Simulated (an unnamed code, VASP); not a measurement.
# SiTe2 in two plane-wave programs, part 2 of 2

Aim: how closely do two programs agree when they are given the same cell, functional and k mesh? The cell is taken from a series of runs on this material, whose earlier steps may have relaxed, scaled, displaced or heated it; both programs get it as it stands.

VASP 6.6.1 and the unnamed code.

So far: The structure; VASP: zone-centre phonons, PBEsol.

### 3. The unnamed code: zone-centre phonons, PBEsol

Level of this step: the unnamed code beside VASP: Kohn-Sham DFT, plane waves, PBEsol (unnamed code).

The unnamed code runs on its PAW soft_1 files.

The same cell, functional, mesh and smearing now go to the unnamed code, which takes its cutoff from its data sets.

File input.yaml:

```yaml
crystal:
  lattice:
    - [3.6648137726, 0.0, 0.0]
    - [-1.8324068863, 3.1738218272, 0.0]
    - [0.0, 0.0, 30.424]
  atoms:
    - { symbol: Si, position: [0.0, 0.0, 0.328687878] }
    - { symbol: Te, position: [0.3333333333, 0.6666666667, 0.3824302711] }
    - { symbol: Te, position: [0.6666666667, 0.3333333333, 0.2749454849] }
  periodic: [true, true, false]
kpoints:
  mp_grid: { grid: [15, 15, 1] }
hamiltonian:
  xc: pbesol
  pseudopotentials: { kind: paw, paw: { folder: soft_1 }, xc_functional: pbe }
scf:
  occupations: { method: methfessel_paxton, width: 0.2 }
output:
  eigenvalues: true
phonons:
  method: dfpt
```

Started as:

```bash
> dft run input.yaml --threads 8 --pin off --max-ram 16384MiB --backend cpu --events-out ev --progress --plain --runs-dir out
```

Numbers of over 12 decimals in the logs are rounded to 6 here.

The program printed:

```text
Warning: crystal.symmetry: narrowed to the stabiliser of the run's FFT grids — unitary ops 12 → 6. A phonons.method: dfpt run fills in the rows of the dynamical matrix that it does not solve by its symmetry operations, which is exact only for operations that map its FFT grids onto themselves: filled in by any other, the frequencies could depend on the order in which like atoms are typed, or, by more than the grids' own error, on where the crystal sits among the grids' points. Excluded: 6 operations. The run can therefore solve more perturbations, solve them on more k-points, or both, and cost more. [rest of the remark cut]
Engine: dft, aarch64-unknown-linux-gnu
Pseudopotentials: kind: paw
Pseudopotential: Si, paw, valence charge 4, recommended cutoff 420 eV (normal), soft_1/Si.paw
Pseudopotential: Te, paw, valence charge 16, recommended cutoff 420 eV (normal), soft_1/Te.paw
Functional definition: PBEsol
  exchange = pbesol_x
  correlation = pbesol_c
Crystal: 3 atoms, lattice volume = 353.876 Å³
Basis set: ecut = 420 eV, 6881 PW (Γ), exchange–correlation on 50×50×432 points (8 copies of the dense FFT grid, shifted against one another)
Bands: 22, of which v1, the nominal top of the filled ones, is band 18 counted from 1 (17 counted from 0)
Symmetry: 12 space group operations
k-points: 64 of 225 (irreducible under 2 space group operations, time reversal used)
Non-local potential: Si, projectors of the file, l = 0: 2, l = 1: 2, l = 2: 1
Non-local potential: Te, projectors of the file, l = 0: 2, l = 1: 2, l = 2: 2, l = 3: 1
PAW form: soft (Blöchl's): semilocal exchange-correlation on the pseudo side does not see the compensation charge
PAW frozen core: Si, regenerated for the run's functional, and the local potential with it (the file was generated under x = pbe(κ = 0.804, μ = 0.219515), c = pbe(β = 0.066725))
PAW frozen core: Te, regenerated for the run's functional, and the local potential with it (the file was generated under x = pbe(κ = 0.804, μ = 0.219515), c = pbe(β = 0.066725))
PAW one-centre angular grid: Si, 110 points (default); XC on 64 Gauss nodes
PAW one-centre angular grid: Te, 590 points (default); XC on 64 Gauss nodes
Initial density: superposition of atomic densities (neutral atoms: chi_scale 0, normalization atom)
Initial wavefunctions: pseudopotential atomic-orbital guess
Functional: x = pbesol(κ = 0.804, μ = 0.123457), c = pbesol(β = 0.046)
iter 1 solved again at ethr=2.02e-3 eV; its pass at ethr=3.10e-3 eV (dr2=7.29e-1 eV) is discarded
SCF iter   1: F=—  HF=-14424.684449 eV  |F-HF|=—  |Δ(HF+E_count)|=         —  Δρ=1.02e-2  dr2=7.42e-1  ethr=2.02e-3  ⟨swp⟩=1.5  Hψ=14528  notcnv=0
preconditioner: auto → LDOS  [metal: Δε(μ)=0.069 eV  Ē_g=8.733 eV  σ=0.200 eV  W_gap=0.27  n_scr=18 (ndim 8)  ℏωp=7.9 eV  f_vac=0.745  D(μ)=1.43/eV (n_scr^D=8)  β→1.0]
SCF iter   2: F=—  HF=-14424.589361 eV  |F-HF|=—  |Δ(HF+E_count)|=   9.51e-2  S|Δr|=    0.00e0  Δρ=4.60e-3  dr2=2.81e-1  ethr=2.02e-3  ⟨swp⟩=5.5  Hψ=4273  notcnv=0
SCF iter   3: F=—  HF=-14424.541027 eV  |F-HF|=—  |Δ(HF+E_count)|=   4.83e-2  S|Δr|=    0.00e0  Δρ=1.82e-3  dr2=2.60e-2  ethr=7.80e-4  ⟨swp⟩=3.6  Hψ=4045  notcnv=0
SCF iter   4: F=—  HF=-14424.535450 eV  |F-HF|=—  |Δ(HF+E_count)|=   5.58e-3  S|Δr|=    0.00e0  Δρ=3.09e-4  dr2=7.48e-4  ethr=7.23e-5  ⟨swp⟩=3.8  Hψ=3099  notcnv=0
SCF iter   5: F=—  HF=-14424.535363 eV  |F-HF|=—  |Δ(HF+E_count)|=   8.72e-5  S|Δr|=    0.00e0  Δρ=6.38e-5  dr2=2.20e-5  ethr=2.08e-6  ⟨swp⟩=3.9  Hψ=3215  notcnv=0
SCF iter   6: F=—  HF=-14424.535359 eV  |F-HF|=—  |Δ(HF+E_count)|=   3.86e-6  S|Δr|=    0.00e0  Δρ=1.40e-5  dr2=4.23e-7  ethr=6.12e-8  ⟨swp⟩=3.0  Hψ=3096  notcnv=0
SCF iter   7: F=—  HF=-14424.535404 eV  |F-HF|=—  |Δ(HF+E_count)|=   4.48e-5  S|Δr|=    0.00e0  Δρ=2.82e-6  dr2=3.07e-8  ethr=1.18e-9  ⟨swp⟩=4.3  Hψ=4042  notcnv=0
SCF iter   8: F=—  HF=-14424.535404 eV  |F-HF|=—  |Δ(HF+E_count)|=   6.00e-8  S|Δr|=    0.00e0  Δρ=4.08e-7  dr2=5.25e-10  ethr=8.53e-11  ⟨swp⟩=2.4  Hψ=2768  notcnv=0
SCF iter   9: F=—  HF=-14424.535404 eV  |F-HF|=—  |Δ(HF+E_count)|=   4.75e-9  S|Δr|=    0.00e0  Δρ=7.87e-8  dr2=2.82e-11  ethr=1.46e-12  ⟨swp⟩=4.5  Hψ=3621  notcnv=0
SCF iter  10: F=-14424.535404 eV  HF=-14424.535404 eV  |F-HF|=2.18e-11  |Δ(HF+E_count)|=  8.71e-10  S|Δr|=    0.00e0  Δρ=7.72e-9  dr2=2.32e-13  ethr=1.00e-12  ⟨swp⟩=15.6  Hψ=11111  notcnv=0
SCF 1 converged in 10 iterations: F = -14424.535404 eV  dr2 = 2.32e-13
  greatest PAW one-centre occupation: 0.998 electrons in one spin orbital (limit 2), on the Te atom at site 2 (counted from 0), in its partial waves of l = 2
DFPT response loops at Γ: preconditioner auto → none (partly filled bands, converged f_vac=0.750); β = 0.50; Broyden in place of MSR1
SCF converged after 10 iterations
Stability not checked: this state was not tested for a lower state beside it, because cold or Methfessel-Paxton smearing, or corrected tetrahedra, fill the levels in a way that the test cannot read (fill_not_monotonic; see scf.lower_state_search)
Free energy (F): -14424.535404 eV
Harris-Foulkes:  -14424.535404 eV  (|F-HF|=2.18e-11)
Internal energy: -14424.534080 eV  (E = F + TS)
E sigma→0 (E₀):  -14424.535073 eV
Entropy (-TS):   -0.001325 eV (-0.442 meV/atom)
Fermi energy:    -4.644747 eV
--- Per-component energies (eV) ---
  E_band       = -989.510518
  E_kinetic    = 388.836959
  E_local      = -61023.625958  (includes V_loc(G=0)·N_el)
  E_nonlocal   = 158.508148
  E_hartree    = 30266.992487
  E_xc         = -300.229546
  E_vxc        = -253.245146  (∫ρ·V_xc dr)
  E_paw        = -9684.596463  (= ΣΔE_a)
  E_vpaw       = -793.969663  (= ΣTr[D̂ρ^β])
  E_aug_tail   = 0.000209  (compensation charges beyond the density's cutoff)
  E_ewald      = 25768.798901
  E_core_change = 0.781183  (= ΣΔE_core)
  E_smearing   = -0.001325  (= −TS)
  E_closure    = -0.000000  (closes the sum)
  Σ components = -14424.535404   (vs F -14424.535404, Δ=0.00e0)
--- Band table (eV; the first three rows and the last of 64) ---
  k-point 0: bands = [... 14 lower, -5.0364, -5.0364, -4.4515, -4.4515, -2.9074, -1.1959, -1.1959, -1.1947]
  k-point 1: bands = [... 14 lower, -5.7689, -5.3334, -4.7900, -4.3117, -2.5202, -1.4509 (-1.4509°), -1.1218, -0.8051]
  k-point 2: bands = [... 14 lower, -6.8727, -5.8340, -5.6425, -4.2677, -2.5151, -1.5217 (-1.5217°), -0.8766, -0.4138]
  k-point 63: bands = [... 14 lower, -8.8175, -7.9563, -6.9984, -5.7513, -3.5498, -1.7832, -0.1783, 0.4081]
  ° read free of the cell's end (the report's vacuum.weakly_bound_levels)
--- Phonons (Γ-DFPT): 6 representative perturbations + reference, on 64 of 225 k-points (Σ response iterations 22) ---
  ASR residual: 2.058e-5 → 0.000e0 eV/Å²; symmetrization residual: 9.271e-6 eV/Å²
  The last average, over the group as it would stand without the narrowing to the FFT grids, took up to 6.042e-7 eV/Å² of the zone centre's force constants
  ASR residual per site (eV/Å²): 2.06e-5 2.04e-5 1.96e-5
  Γ frequencies (cm⁻¹): 0.00 0.00 0.00 84.95 84.95 149.13 212.64 212.64 301.90
  non-analytic LO–TO correction: not included (Born effective charges unavailable; polar crystals: no LO–TO splitting at Γ)
```

It took 41 s on 8 threads of Arm Neoverse V2, shared host; peak memory 2 GiB.

The column dr2 measures how far the density is from self-consistency, as an energy; F and HF (Harris–Foulkes) agree once it is small.

### 4. Side by side

Known differences besides the potentials themselves: the unnamed code cuts the interaction across the vacuum, VASP repeats the sheet without a dipole correction; the data sets hold 36 valence electrons in the unnamed code (on its PAW soft_1 files) and 16 in VASP; the cutoff is 420 eV in the unnamed code and 500 eV in VASP; the unnamed code makes its cores anew for this functional, VASP keeps those of its PBE data sets. Total energies have different zeros and are not compared.

Both answers:

```csv
quantity,unnamed code,VASP,difference
optical mode 1 to 2 (cm⁻¹),85.0,85.7,-0.82 %
optical mode 3 (cm⁻¹),149.1,150.1,-0.62 %
optical mode 4 to 5 (cm⁻¹),212.6,216.0,-1.57 %
optical mode 6 (cm⁻¹),301.9,305.2,-1.09 %
```

Modes are paired by rising frequency, not by their patterns, so a pair may set unlike modes beside each other; they are those without the splitting of longitudinal modes. Where the cell holds vacuum, a pressure given here is an average over it and none of the material.

### 5. What came out

```yaml
r_m_s_difference_of_the_optical_zone_centre_modes_each_program_s_sorted_by_frequency_zone_centre_phonons_pbesol: 2.4 cm⁻¹
difference_in_optical_mode_4_to_5_zone_centre_phonons_pbesol: -1.6 %
```

In words: The r.m.s. difference of the optical zone-centre modes, each program's sorted by frequency is 2.4 cm⁻¹ (zone-centre phonons, PBEsol). The data sets hold unlike numbers of valence electrons (36 in the unnamed code and 16 in VASP), so part of the differences may come from the potentials. Among the rows given in per cent, the largest difference of the zone-centre phonons, PBEsol pair is in optical mode 4 to 5, -1.6 %. How closely two codes agree says nothing of how well the functional describes the real material.

[Lines on the potential files, build, host, timing and source positions are cut from VASP's logs without a mark.]

[Logs are printed without paths, hosts, clocks, repeated set-up lines and the standing remarks that a program may print on its own settings, such as how far it seeks lower states.]

[Hosts, paths, dates, database ids (printed as entryN), source tags and the programs' standing remarks are cut or masked in the printed files.]

[VASP runs that did not converge can be left out without a line of their own.]
